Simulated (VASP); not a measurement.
# CaSi2Se4 (P4/mmm) in VASP: a series of runs

One crystal, CaSi2Se4, is run at these levels: PBE+D3(BJ); tasks: single point, relaxation of cell and atoms.

Everything below comes from runs of VASP 6.6.1. Logs are shortened: lines on timing, memory, paths and dates and some standing lists are left out, and cuts for length are marked.

## Step 1: The crystal as given

It takes space group P4/mmm (No. 123, tetragonal). The conventional cell has a = 2.885 Å, b = 2.885 Å, c = 18.685 Å, α = 90.00°, β = 90.00°, γ = 90.00°. Ca (site symmetry 4/mmm) is surrounded by 4 Ca at 2.89 Å and 8 Se at 2.92 Å. Si (site symmetry 4mm) has 1 Se at 2.40 Å as nearest neighbours. Se (site symmetry 4mm) is surrounded by 4 Se at 2.89 Å and 4 Ca at 2.92 Å and 1 Si at 3.10 Å. Around Se (site symmetry 4mm) lie 1 Si at 2.40 Å.

The cell was built by a generator and needn't be a form met in nature.

## Step 2: Single point, PBE+D3(BJ)

INCAR

```
SYSTEM = CaSi2Se4
ALGO     = Fast           ! electronic algorithm
EDIFF    = 1E-6           ! SCF threshold, eV
ENCUT    = 520            ! plane-wave cutoff, eV
GGA      = PE             ! functional
ISIF     = 2              ! what is computed and relaxed
ISMEAR   = 0              ! smearing method
IVDW     = 12             ! dispersion correction
LASPH    = .True.         ! aspherical terms in the spheres
LCHARG   = .True.         ! write CHGCAR
LELF     = .True.         ! ELF
LREAL    = .False.        ! projectors in reciprocal space
LVHAR    = .True.       
LWAVE    = .False.        ! write WAVECAR
NBANDS   = 30             ! bands
NELM     = 100            ! most SCF steps
PREC     = Accurate       ! precision mode
SIGMA    = 0.1            ! smearing width, eV
```

KPOINTS

```
k-points
0
Gamma
  12 12 2
  0 0 0
```

POSCAR

```
CaSi2Se4
1.0
    2.8853575623      0.0000000000      0.0000000000
    0.0000000000      2.8853575623      0.0000000000
    0.0000000000      0.0000000000     18.6853501475
Ca Si Se
1 2 4
Direct
    0.5000000000      0.5000000000      0.0000000000
    0.0000000000      0.0000000000      0.7223946010
    0.0000000000      0.0000000000      0.2776053990
    0.0000000000      0.0000000000      0.8882617958
    0.0000000000      0.0000000000      0.5937632404
    0.0000000000      0.0000000000      0.4062367596
    0.0000000000      0.0000000000      0.1117382042
```

Potentials or basis: VASP PAW PBE potentials, release 64 (Ca_sv, Si, Se).

The run is started by

```sh
$ cat potpaw_PBE.64/Ca_sv/POTCAR potpaw_PBE.64/Si/POTCAR potpaw_PBE.64/Se/POTCAR > POTCAR
$ mpirun -np 1 vasp_std > vasp.out
```

OUTCAR:

```text
SYSTEM = CaSi2Se4
   EDIFF = 1E-6
   ENCUT = 520
   GGA = PE
   ISIF = 2
   ISMEAR = 0
   IVDW = 12
   LASPH = .True.
   LREAL = .False.
   NELM = 100
   PREC = Accurate
 IVDW          = 12

 ion  position               nearest neighbor table
   1  0.500  0.500  0.000-   4 2.92   7 2.92   4 2.92   7 2.92   4 2.92   7 2.92   4 2.92   7 2.92

   2  0.000  0.000  0.722-   5 2.40
   3  0.000  0.000  0.278-   6 2.40
   4  0.000  0.000  0.888-   1 2.92   1 2.92   1 2.92   1 2.92
   5  0.000  0.000  0.594-   2 2.40
   6  0.000  0.000  0.406-   3 2.40
   7  0.000  0.000  0.112-   1 2.92   1 2.92   1 2.92   1 2.92

  LATTYP: Found a simple tetragonal cell.
 ALAT       =     2.8853575623
 C/A-ratio  =     6.4759218724

  Lattice vectors:

 A1 = (   2.8853575623,   0.0000000000,   0.0000000000)
 A2 = (   0.0000000000,   2.8853575623,   0.0000000000)
 A3 = (   0.0000000000,   0.0000000000,  18.6853501475)

Analysis of symmetry for initial positions (statically):
=====================================================================
 Subroutine PRICEL returns:
 Original cell was already a primitive cell.

 Routine SETGRP: Setting up the symmetry group for a
 simple tetragonal supercell.

 Subroutine GETGRP returns: Found 16 space group operations
 (whereof 16 operations were pure point group operations)
 out of a pool of 16 trial point group operations.

The static configuration has the point symmetry D_4h.

Analysis of symmetry for dynamics (positions and initial velocities):
=====================================================================
 Subroutine PRICEL returns:
 Original cell was already a primitive cell.

 Routine SETGRP: Setting up the symmetry group for a
 simple tetragonal supercell.

 Subroutine GETGRP returns: Found 16 space group operations
 (whereof 16 operations were pure point group operations)
 out of a pool of 16 trial point group operations.

The dynamic configuration has the point symmetry D_4h.

 Subroutine INISYM returns: Found 16 space group operations
 (whereof 16 operations are pure point group operations),
 and found     1 'primitive' translations

----------------------------------------------------------------------------------------

                                     Primitive cell

  volume of cell :     155.5609

  direct lattice vectors                    reciprocal lattice vectors
     2.885357562  0.000000000  0.000000000     0.346577496  0.000000000  0.000000000
     0.000000000  2.885357562  0.000000000     0.000000000  0.346577496  0.000000000
     0.000000000  0.000000000 18.685350147     0.000000000  0.000000000  0.053517863

  length of vectors
     2.885357562  2.885357562 18.685350147     0.346577496  0.346577496  0.053517863

  position of ions in fractional coordinates (direct lattice)
     0.500000000  0.500000000  0.000000000
     0.000000000  0.000000000  0.722394601
     0.000000000  0.000000000  0.277605399
     0.000000000  0.000000000  0.888261796
     0.000000000  0.000000000  0.593763240
     0.000000000  0.000000000  0.406236760
     0.000000000  0.000000000  0.111738204

  ion indices of the primitive-cell ions
   primitive index   ion index
                 1           1
                 2           2
                 3           3
                 4           4
                 5           5
                 6           6
                 7           7

----------------------------------------------------------------------------------------

 KPOINTS: k-points

Automatic generation of k-mesh.
 Grid dimensions read from file:
 generate k-points for:   12   12    2

 Generating k-lattice:

  Cartesian coordinates                     Fractional coordinates (reciprocal lattice)
     0.028881458  0.000000000  0.000000000     0.083333333  0.000000000  0.000000000
     0.000000000  0.028881458  0.000000000     0.000000000  0.083333333  0.000000000
     0.000000000  0.000000000  0.026758931     0.000000000  0.000000000  0.500000000

  Length of vectors
     0.028881458  0.028881458  0.026758931

  Shift w.r.t. Gamma in fractional coordinates (k-lattice)
     0.000000000  0.000000000  0.000000000

 Subroutine IBZKPT returns following result:
 ===========================================

 Found     56 irreducible k-points:

 Following reciprocal coordinates:
            Coordinates               Weight
  0.000000  0.000000  0.000000      1.000000
  0.083333  0.000000  0.000000      4.000000
  0.166667  0.000000  0.000000      4.000000
  0.250000  0.000000  0.000000      4.000000
  0.333333  0.000000  0.000000      4.000000
  0.416667  0.000000  0.000000      4.000000
[... 16 lines left out ...]
  0.333333  0.333333  0.000000      4.000000
  0.416667  0.333333  0.000000      8.000000
 [... further k-points ...]
   k-points           NKPTS =     56   k-points in BZ     NKDIM =     56   number of bands    NBANDS=     30
   number of dos      NEDOS =    301   number of ions     NIONS =      7
   total plane-waves  NPLWV =  80640
   dimension x,y,z NGX =    24 NGY =   24 NGZ =  140
   dimension x,y,z NGXF=    48 NGYF=   48 NGZF=  280
   ions per type =               1   2   4
   NGX,Y,Z   is equivalent  to a cutoff of  13.83, 13.83, 12.46 a.u.
   NGXF,Y,Z  is equivalent  to a cutoff of  27.66, 27.66, 24.91 a.u.
 SYSTEM =  CaSi2Se4
   PREC   = accura    normal or accurate (medium, high low for compatibility)
   ISTART =      0    job   : 0-new  1-cont  2-samecut
   ICHARG =      2    charge: 1-file 2-atom 10-const
   ISPIN  =      1    spin polarized calculation?
   LNONCOLLINEAR =      F non collinear calculations
   LSORBIT =      F    spin-orbit coupling
   LASPH  =      T    aspherical Exc in radial PAW
   ENCUT  =  520.0 eV  38.22 Ry    6.18 a.u.   5.36  5.36 34.74*2*pi/ulx,y,z
   NELM   =    100;   NELMIN=  2; NELMDL= -5     # of ELM steps
   EDIFF  = 0.1E-05   stopping-criterion for ELM
   LREAL  =      F    real-space projection
   EDIFFG = 0.1E-04   stopping-criterion for IOM
   NSW    =      0    number of steps for IOM
   IBRION =     -1    ionic relax: 0-MD 1-quasi-New 2-CG
   NFREE  =      0    steps in history (QN), initial steepest desc. (CG)
   ISIF   =      2    stress and relaxation
   ISYM   =      2    0-nonsym 1-usesym 2-fastsym
   POTIM  = 0.5000    time-step for ionic-motion
   TEBEG  =    0.0;   TEEND  =   0.0 temperature during run
   PSTRESS=    0.0 pullay stress
   NELECT =      42.0000    total number of electrons
   NUPDOWN=      -1.0000    fix difference up-down
   EMIN   =  10.00;   EMAX   =-10.00  energy-range for DOS
   EFERMI =   0.00;   METHOD = LEGACY
   ISMEAR =     0;   SIGMA  =   0.10  broadening in eV -4-tet -1-fermi 0-gaus
   EFERMI_NEDOS =   21; number of points for ismear=-14 and -15
   IALGO  =     68    algorithm
   IMIX   =      4    mixing-type and parameters
     AMIX     =   0.40;   BMIX     =  1.00
     AMIX_MAG =   1.60;   BMIX_MAG =  1.00
  volume/ion in A,a.u.               =      22.22       149.97
  Fermi-wavevector in a.u.,A,eV,Ry     =   1.058094  1.999509 15.232590  1.119564
  Thomas-Fermi vector in A             =   2.193391
   LORBIT       =      0    0 simple, 1 ext, 2 COOP (PROOUT), +10 PAW based schemes
   GGA     = PE    functional components
   LHFCALC =     F    Hartree Fock is set to
   AEXX    =    0.0000 exact exchange contribution
   IVDW    =    12    specifies the selected vdW correction
   LEPSILON=     F    determine dielectric tensor
   LRPA    =     F    only Hartree local field effects (RPA)
 non-spin polarized calculation
 RMM-DIIS sequential band-by-band and
 Gauss-broadening in eV      SIGMA  =   0.10
  energy-cutoff  :      520.00
  volume of cell :      155.56
 maximum number of plane-waves:      4233
 NGX is ok and might be reduce to    24
   NGX = 11   NGY = 11   NGZ = 69

 number of electron      41.9999999 magnetization

 Free energy of the ion-electron system (eV)
  ---------------------------------------------------
  ext. energy  EPLUGINS =         0.00000000
  ---------------------------------------------------
  free energy    TOTEN  =       -26.78816084 eV

  energy without entropy =      -26.77338754  energy(sigma->0) =      -26.78077419

 E-fermi :   4.8350     XC(G=0):  -9.6838

 val. band max:        4.8293211644   @ k =   0.0833   0.0833   0.0000
 cond. band min:       4.8433930539   @ k =   0.3333   0.2500   0.0000
 fundamental gap:      0.0140718895
 Fermi energy:         4.8350171524

 k-point     1 :       0.0000    0.0000    0.0000
  band No.  band energies     occupation
      1     -36.4884      2.00000
      2     -17.6186      2.00000
      3     -17.0211      2.00000
      4     -17.0211      2.00000
      5     -10.4154      2.00000
      6     -10.2716      2.00000
[... 22 lines left out ...]
     29      11.1111      0.00000
     30      11.1415      0.00000

 k-point     2 :       0.0833    0.0000    0.0000
  band No.  band energies     occupation
      1     -36.4766      2.00000
      2     -17.5998      2.00000
      3     -17.1142      2.00000
      4     -17.0132      2.00000
      5     -10.3116      2.00000
      6     -10.1805      2.00000
[... 22 lines left out ...]
     29      10.6418      0.00000
     30      10.9216      0.00000

 k-point     3 :       0.1667    0.0000    0.0000
  band No.  band energies     occupation
      1     -36.4443      2.00000
      2     -17.5482      2.00000
      3     -17.3612      2.00000
      4     -16.9917      2.00000
      5     -10.0131      2.00000
      6      -9.9154      2.00000
[... 682 lines left out ...]
     29       8.4204      0.00000
     30       9.0640      0.00000

 k-point    24 :       0.4167    0.3333    0.0000
  band No.  band energies     occupation
      1     -36.1958      2.00000
      2     -18.0193      2.00000
      3     -17.7731      2.00000
      4     -17.2094      2.00000
      5      -7.3803      2.00000
      6      -7.3467      2.00000
[... 22 lines left out ...]
     29       7.9544      0.00000
     30       8.6198      0.00000

 [... further k-points ...]

------------------------ aborting loop because EDIFF is reached ----------------------------------------

 Edisp (eV)   -2.82161

 E8    (eV) :    -1.2025

  FORCE on cell =-STRESS in cart. coord.  units (eV):
  Direction    XX          YY          ZZ          XY          YZ          ZX
  --------------------------------------------------------------------------------------
  -------------------------------------------------------------------------------------
  Total       0.07031     0.07031     0.16362     0.00000    -0.00000     0.00000
  in kB       0.72416     0.72416     1.68515     0.00000    -0.00000     0.00000
  external pressure =        1.04 kB  Pullay stress =        0.00 kB

 VOLUME and BASIS-vectors are now :
 -----------------------------------------------------------------------------
  energy-cutoff  :      520.00
  volume of cell :      155.56
      direct lattice vectors                 reciprocal lattice vectors
     2.885357562  0.000000000  0.000000000     0.346577496  0.000000000  0.000000000
     0.000000000  2.885357562  0.000000000     0.000000000  0.346577496  0.000000000
     0.000000000  0.000000000 18.685350147     0.000000000  0.000000000  0.053517863

 POSITION                                       TOTAL-FORCE (eV/Angst)
 -----------------------------------------------------------------------------------
      1.44268      1.44268      0.00000        -0.000000     -0.000000     -0.000000
      0.00000      0.00000     13.49820        -0.000000     -0.000000      0.006140
      0.00000      0.00000      5.18715        -0.000000     -0.000000     -0.006140
      0.00000      0.00000     16.59748         0.000000     -0.000000     -0.034454
      0.00000      0.00000     11.09467         0.000000     -0.000000     -0.006223
      0.00000      0.00000      7.59068        -0.000000      0.000000      0.006223
      0.00000      0.00000      2.08787        -0.000000      0.000000      0.034454
 -----------------------------------------------------------------------------------
    total drift:                                0.000000     -0.000000     -0.000000

  FREE ENERGIE OF THE ION-ELECTRON SYSTEM (eV)
  ---------------------------------------------------
  free  energy   TOTEN  =       -29.6097714812 eV

  energy  without entropy=      -29.5949981821  energy(sigma->0) =      -29.60238483
```

It took 6 min on 1 thread of Intel Xeon Platinum 8488C (Sapphire Rapids), shared host; peak memory 0.44 GiB.

What came out:

| Item | Value |
| --- | --- |
| Free energy | -29.6098 eV |
| Pressure | 0.1 GPa |
| Largest force | 0.034 eV/Å |
| Band gap on the k mesh | none (metal or under the smearing width) |
| Dispersion energy per atom | -0.403 eV |

Forces on the atoms (eV/Å):
```
Ca   0.000  0.000  0.000
Si   0.000  0.000  0.006
Si   0.000  0.000 -0.006
Se   0.000  0.000 -0.034
Se   0.000  0.000 -0.006
Se   0.000  0.000  0.006
Se   0.000  0.000  0.034
```

Levels at points of the mesh, in eV from the Fermi level:
```tsv
k point	band 18	band 19	band 20	band 21	band 22	band 23	band 24	band 25
(0.00, 0.00, 0.00)	0.83	1.34	1.34	1.59	1.59	1.73	1.73	2.01
(0.50, 0.00, 0.00)	-2.78	-1.97	-1.39	0.73	1.89	2.65	2.85	2.97
(0.50, 0.50, 0.00)	-3.68	-3.32	-1.48	-0.68	-0.68	-0.63	-0.63	-0.23
(0.00, 0.00, 0.50)	0.83	1.34	1.34	1.59	1.59	1.60	1.73	1.73
(0.50, 0.00, 0.50)	-2.80	-2.04	-1.35	0.73	1.89	2.65	2.85	2.97
(0.50, 0.50, 0.50)	-3.90	-3.14	-1.66	-0.70	-0.70	-0.61	-0.61	0.23
```

Caveat: pairwise dispersion overbinds metals, which lowers pressure and volume.

## Step 3: Single point, PBE+D3(BJ)

INCAR

```
ALGO = Normal ; EDIFF = 1E-6
ENCUT = 520 ; GGA = PE
ISIF = 2 ; ISMEAR = 0
IVDW = 12 ; LASPH = True
LCHARG = False ; LREAL = False
LWAVE = False ; NBANDS = 30
NELM = 100 ; PREC = Accurate
SIGMA = 0.1
```

KPOINTS

```
k-points
0
Gamma
  6 6 1
```

POSCAR

```
CaSi2Se4
1.0
    2.9242284272      0.0000000000      0.0000000000
    0.0000000000      2.9242284272      0.0000000000
    0.0000000000      0.0000000000     18.1797997647
Ca Si Se
1 2 4
Direct
    0.5000000000      0.5000000000      0.0000000000
    0.0000000000      0.0000000000      0.7268758038
    0.0000000000      0.0000000000      0.2731241962
    0.0000000000      0.0000000000      0.8874955664
    0.0000000000      0.0000000000      0.5942741634
    0.0000000000      0.0000000000      0.4057258366
    0.0000000000      0.0000000000      0.1125044336
```

Potentials or basis: VASP PAW PBE potentials, release 64 (Ca_sv, Si, Se).

The run is started by

```sh
$ cat potpaw_PBE.64/Ca_sv/POTCAR potpaw_PBE.64/Si/POTCAR potpaw_PBE.64/Se/POTCAR > POTCAR
$ mpirun -np 1 vasp_std > vasp.out
```

OUTCAR:

```text
EDIFF = 1E-6
   ENCUT = 520
   GGA = PE
   ISIF = 2
   ISMEAR = 0
   IVDW = 12
   LASPH = True
   LREAL = False
   NELM = 100
   PREC = Accurate
 IVDW          = 12

 ion  position               nearest neighbor table
   1  0.500  0.500  0.000-   4 2.91   7 2.91   4 2.91   7 2.91   4 2.91   7 2.91   4 2.91   7 2.91

   2  0.000  0.000  0.727-   5 2.41   4 2.92
   3  0.000  0.000  0.273-   6 2.41   7 2.92
   4  0.000  0.000  0.887-   1 2.91   1 2.91   1 2.91   1 2.91   2 2.92
   5  0.000  0.000  0.594-   2 2.41
[... 530 lines left out ...]
  -------------------------------------------------------------------------------------
  Total      -0.06505    -0.06505    -0.16596     0.00000     0.00000    -0.00000
  in kB      -0.67037    -0.67037    -1.71046     0.00000     0.00000    -0.00000
  external pressure =       -1.02 kB  Pullay stress =        0.00 kB

 VOLUME and BASIS-vectors are now :
 -----------------------------------------------------------------------------
  energy-cutoff  :      520.00
  volume of cell :      155.46
      direct lattice vectors                 reciprocal lattice vectors
     2.924228427  0.000000000  0.000000000     0.341970549  0.000000000  0.000000000
     0.000000000  2.924228427  0.000000000     0.000000000  0.341970549  0.000000000
     0.000000000  0.000000000 18.179799765     0.000000000  0.000000000  0.055006106

 POSITION                                       TOTAL-FORCE (eV/Angst)
 -----------------------------------------------------------------------------------
      1.46211      1.46211      0.00000        -0.000000     -0.000000      0.000000
      0.00000      0.00000     13.21446         0.000000     -0.000000     -0.022708
      0.00000      0.00000      4.96534         0.000000     -0.000000      0.022708
      0.00000      0.00000     16.13449        -0.000000      0.000000     -0.038978
      0.00000      0.00000     10.80379         0.000000     -0.000000      0.022795
      0.00000      0.00000      7.37601        -0.000000     -0.000000     -0.022795
      0.00000      0.00000      2.04531         0.000000     -0.000000      0.038978
 -----------------------------------------------------------------------------------
    total drift:                                0.000000     -0.000000     -0.000000

  FREE ENERGIE OF THE ION-ELECTRON SYSTEM (eV)
  ---------------------------------------------------
  free  energy   TOTEN  =       -29.1531419654 eV

  energy  without entropy=      -29.1255939119  energy(sigma->0) =      -29.13936794
```

OSZICAR:

```text
N       E                     dE             d eps       ncg     rms          rms(c)
DAV:   1     0.253886242071E+03    0.25389E+03   -0.18179E+04   600   0.122E+03
DAV:   2    -0.683277849585E+01   -0.26072E+03   -0.25245E+03   750   0.267E+02
DAV:   3    -0.268501829721E+02   -0.20017E+02   -0.19356E+02   948   0.641E+01
DAV:   4    -0.277673368193E+02   -0.91715E+00   -0.91010E+00   920   0.115E+01
DAV:   5    -0.277917828257E+02   -0.24446E-01   -0.24429E-01   866   0.144E+00    0.906E+00
DAV:   6    -0.338822127759E+02   -0.60904E+01   -0.84176E+01   818   0.223E+01    0.966E+00
DAV:   7    -0.264979493692E+02    0.73843E+01   -0.43175E+01   888   0.139E+01    0.507E+00
DAV:   8    -0.263621218137E+02    0.13583E+00   -0.19330E+00   720   0.540E+00    0.296E+00
DAV:   9    -0.264134920354E+02   -0.51370E-01   -0.14326E+00   834   0.425E+00    0.141E+00
DAV:  10    -0.263443435727E+02    0.69148E-01   -0.55293E-01   812   0.213E+00    0.797E-01
DAV:  11    -0.263261201281E+02    0.18223E-01   -0.52333E-02   754   0.107E+00    0.433E-01
DAV:  12    -0.263240450065E+02    0.20751E-02   -0.23928E-02   840   0.699E-01    0.134E-01
DAV:  13    -0.263242956112E+02   -0.25060E-03   -0.28990E-03   816   0.229E-01    0.592E-02
DAV:  14    -0.263243207708E+02   -0.25160E-04   -0.15366E-04   788   0.558E-02    0.327E-02
DAV:  15    -0.263243199062E+02    0.86464E-06   -0.46011E-05   866   0.330E-02    0.126E-02
DAV:  16    -0.263243255164E+02   -0.56102E-05   -0.16419E-05   876   0.191E-02    0.447E-03
DAV:  17    -0.263243252978E+02    0.21857E-06   -0.41242E-06   556   0.892E-03
   1 F= -.29153142E+02 E0= -.29139368E+02  d E =-.275481E-01
```

It took 45 s on 1 thread of Intel Xeon Platinum 8488C (Sapphire Rapids), shared host; peak memory 0.28 GiB.

Results:

* Free energy: -29.1531 eV
* Pressure: -0.1 GPa
* Largest force: 0.039 eV/Å
* Band gap on the k mesh: none (metal or under the smearing width)
* Dispersion energy per atom: -0.404 eV

Forces on the atoms (eV/Å):
```
Ca   0.000  0.000  0.000
Si   0.000  0.000 -0.023
Si   0.000  0.000  0.023
Se   0.000  0.000 -0.039
Se   0.000  0.000  0.023
Se   0.000  0.000 -0.023
Se   0.000  0.000  0.039
```

Stress tensor (GPa, compression positive):
```
-0.07  0.00  0.00
 0.00 -0.07  0.00
 0.00  0.00 -0.17
```

Caveat: pairwise dispersion overbinds metals, which lowers pressure and volume.

[end of part 1 of 2]
